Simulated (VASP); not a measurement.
All values below come from SCAN meta-GGA, VASP's PBE PAW potentials (set 64) (plane waves; VASP).

A VASP calculation is set up with these files.

### POSCAR
```
HgSe
1.0
  0.0000000000   3.0400000000   3.0400000000
  3.0400000000   0.0000000000   3.0400000000
  3.0400000000   3.0400000000   0.0000000000
Hg Se
1 1
Cart
  0.0000000000   0.0000000000   0.0000000000
  1.5200000000   1.5200000000   1.5200000000
```

**KPOINTS**
```
Regular mesh
0
G
7 7 7
```

INCAR:
```
# general
SYSTEM =HgSe
PREC   =Accurate
ENCUT  =520
LREAL  =.FALSE.
LASPH  =.TRUE.

# electronic loop
EDIFF  =1E-6
NELM   =100
ALGO   =Normal
LMAXMIX=6
LMIXTAU=.TRUE.

# smearing
ISMEAR =0
SIGMA  =0.05

# functional
METAGGA=SCAN

# ions
IBRION =2
NSW    =60
ISIF   =3
EDIFFG =-0.01

# output
LWAVE  =.FALSE.
LCHARG =.FALSE.
```

POTCAR, in this order: Hg Se (PBE.64 set). Program: vasp_std.

Output

OSZICAR:
```
       N       E                     dE             d eps       ncg     rms          rms(c)
DAV:   1     0.231253052548E+02    0.23125E+02   -0.89705E+03   528   0.127E+03
DAV:   2    -0.895026894573E+02   -0.11263E+03   -0.10680E+03   555   0.282E+02
DAV:   3    -0.943397501418E+02   -0.48371E+01   -0.48049E+01   625   0.604E+01
DAV:   4    -0.943654214863E+02   -0.25671E-01   -0.25666E-01   525   0.438E+00
DAV:   5    -0.943655499812E+02   -0.12849E-03   -0.12849E-03   650   0.301E-01    0.800E+00
DAV:   6    -0.885591475135E+02    0.58064E+01   -0.48121E+00   550   0.381E+01    0.869E+00
DAV:   7    -0.884651832855E+02    0.93964E-01   -0.51088E-01   520   0.100E+01    0.476E+00
DAV:   8    -0.884395422407E+02    0.25641E-01   -0.21172E-01   520   0.505E+00    0.153E+00
DAV:   9    -0.885232221371E+02   -0.83680E-01   -0.16179E-01   520   0.503E+00    0.278E-01
DAV:  10    -0.885619369761E+02   -0.38715E-01   -0.52281E-02   520   0.269E+00    0.230E-01
DAV:  11    -0.885386464463E+02    0.23291E-01   -0.46323E-02   520   0.297E+00    0.435E-01
DAV:  12    -0.885401715805E+02   -0.15251E-02   -0.24185E-03   550   0.689E-01    0.358E-01
DAV:  13    -0.885364705325E+02    0.37010E-02   -0.27124E-03   545   0.738E-01    0.425E-01
DAV:  14    -0.885550823185E+02   -0.18612E-01   -0.26832E-02   520   0.233E+00    0.190E-01
DAV:  15    -0.885644839388E+02   -0.94016E-02   -0.14737E-02   530   0.150E+00    0.598E-02
DAV:  16    -0.885645578654E+02   -0.73927E-04   -0.45595E-04   545   0.226E-01    0.712E-02
DAV:  17    -0.885645959883E+02   -0.38123E-04   -0.42556E-05   585   0.108E-01    0.812E-02
DAV:  18    -0.885647674016E+02   -0.17141E-03   -0.60238E-04   520   0.349E-01    0.570E-02
DAV:  19    -0.885647121929E+02    0.55209E-04   -0.11946E-04   520   0.162E-01    0.445E-02
DAV:  20    -0.885647368228E+02   -0.24630E-04   -0.17185E-05   530   0.576E-02    0.234E-02
DAV:  21    -0.885647353699E+02    0.14529E-05   -0.17657E-05   525   0.506E-02    0.118E-02
DAV:  22    -0.885647354613E+02   -0.91480E-07   -0.41914E-06   550   0.310E-02
   1 F= -.88564735E+02 E0= -.88564623E+02  d E =-.885647E+02
       N       E                     dE             d eps       ncg     rms          rms(c)
DAV:   1    -0.889272586392E+02   -0.36252E+00   -0.84501E+00   530   0.390E+01    0.557E+00
DAV:   2    -0.886006188570E+02    0.32664E+00   -0.84484E-01   520   0.142E+01    0.176E+00
DAV:   3    -0.885779443979E+02    0.22674E-01   -0.10163E-01   520   0.437E+00    0.189E+00
DAV:   4    -0.885626799260E+02    0.15264E-01   -0.64694E-02   520   0.320E+00    0.207E-01
DAV:   5    -0.885742271142E+02   -0.11547E-01   -0.28514E-02   520   0.245E+00    0.238E-01
DAV:   6    -0.885718823095E+02    0.23448E-02   -0.46583E-03   520   0.866E-01    0.903E-02
DAV:   7    -0.885741834887E+02   -0.23012E-02   -0.65982E-03   520   0.117E+00    0.540E-02
DAV:   8    -0.885745964776E+02   -0.41299E-03   -0.97640E-04   520   0.383E-01    0.173E-02
DAV:   9    -0.885746424206E+02   -0.45943E-04   -0.17044E-04   520   0.176E-01    0.113E-02
DAV:  10    -0.885746268535E+02    0.15567E-04   -0.10678E-04   520   0.141E-01    0.467E-03
DAV:  11    -0.885746328465E+02   -0.59931E-05   -0.10137E-05   530   0.449E-02    0.241E-03
DAV:  12    -0.885746329553E+02   -0.10881E-06   -0.20061E-06   513   0.195E-02
   2 F= -.88574633E+02 E0= -.88574521E+02  d E =-.989749E-02
       N       E                     dE             d eps       ncg     rms          rms(c)
DAV:   1    -0.886088461445E+02   -0.34213E-01   -0.73762E-01   530   0.112E+01    0.137E+00
DAV:   2    -0.885781632097E+02    0.30683E-01   -0.82134E-02   520   0.463E+00    0.419E-01
DAV:   3    -0.885767000284E+02    0.14632E-02   -0.92071E-03   520   0.127E+00    0.453E-01
DAV:   4    -0.885739698424E+02    0.27302E-02   -0.82818E-03   520   0.108E+00    0.847E-02
DAV:   5    -0.885765205283E+02   -0.25507E-02   -0.21645E-03   520   0.659E-01    0.456E-02
DAV:   6    -0.885763498452E+02    0.17068E-03   -0.31310E-04   520   0.174E-01    0.224E-02
DAV:   7    -0.885765040728E+02   -0.15423E-03   -0.40605E-04   520   0.295E-01    0.109E-02
DAV:   8    -0.885765256671E+02   -0.21594E-04   -0.94276E-05   520   0.136E-01    0.653E-03
DAV:   9    -0.885765338856E+02   -0.82185E-05   -0.24289E-05   520   0.674E-02    0.231E-03
DAV:  10    -0.885765378240E+02   -0.39384E-05   -0.28164E-06   530   0.239E-02    0.127E-03
DAV:  11    -0.885765356369E+02    0.21871E-05   -0.10421E-06   394   0.153E-02    0.106E-03
DAV:  12    -0.885765365050E+02   -0.86809E-06   -0.17005E-07   300   0.555E-03
   3 F= -.88576537E+02 E0= -.88576424E+02  d E =-.118010E-01
```

### OUTCAR
```
------------------------ aborting loop because EDIFF is reached ----------------------------------------
  FORCE on cell =-STRESS in cart. coord.  units (eV):
  Direction    XX          YY          ZZ          XY          YZ          ZX
  --------------------------------------------------------------------------------------
  Total        0.0128738      0.0128738      0.0128738      0.0000000      0.0000000      0.0000000
  in kB        0.3544481      0.3544481      0.3544481      0.0000000      0.0000000      0.0000000
  external PRESSURE =       0.3544481 kB  Pullay stress =       0.0000000 kB
  volume of cell :       58.19
      direct lattice vectors                 reciprocal lattice vectors
     0.000000000  3.075704617  3.075704617    -0.162564375  0.162564375  0.162564375
     3.075704617  0.000000000  3.075704617     0.162564375 -0.162564375  0.162564375
     3.075704617  3.075704617  0.000000000     0.162564375  0.162564375 -0.162564375
 POSITION                                       TOTAL-FORCE (eV/Angst)
 -----------------------------------------------------------------------------------
      0.00000      0.00000      0.00000        -0.000000     -0.000000     -0.000000
      1.53785      1.53785      1.53785         0.000000      0.000000      0.000000
 -----------------------------------------------------------------------------------
    total drift:                                0.000002      0.000002      0.000002
  FREE ENERGIE OF THE ION-ELECTRON SYSTEM (eV)
  ---------------------------------------------------
  free  energy   TOTEN  =       -88.5765365050 eV

  energy  without entropy=      -88.5763116328  energy(sigma->0) =      -88.57642407

 reached required accuracy - stopping structural energy minimisation
```
(Selected blocks of OUTCAR.)

**CONTCAR**
```
HgSe
   1.00000000000000
     0.0000000000000000    3.0757046170519775    3.0757046170519775
     3.0757046170519775    0.0000000000000000    3.0757046170519775
     3.0757046170519775    3.0757046170519775    0.0000000000000000
  Hg              Se
     1     1
Direct
     0.0000000000000000    0.0000000000000000    0.0000000000000000
     0.2500000000000000    0.2500000000000000    0.2500000000000000
```

Energy and stress use the plane-wave basis of the starting cell.

The compound is HgSe in the zinc blende structure. This run relaxes it. Symmetry was kept, so distortions that lower it aren't found.
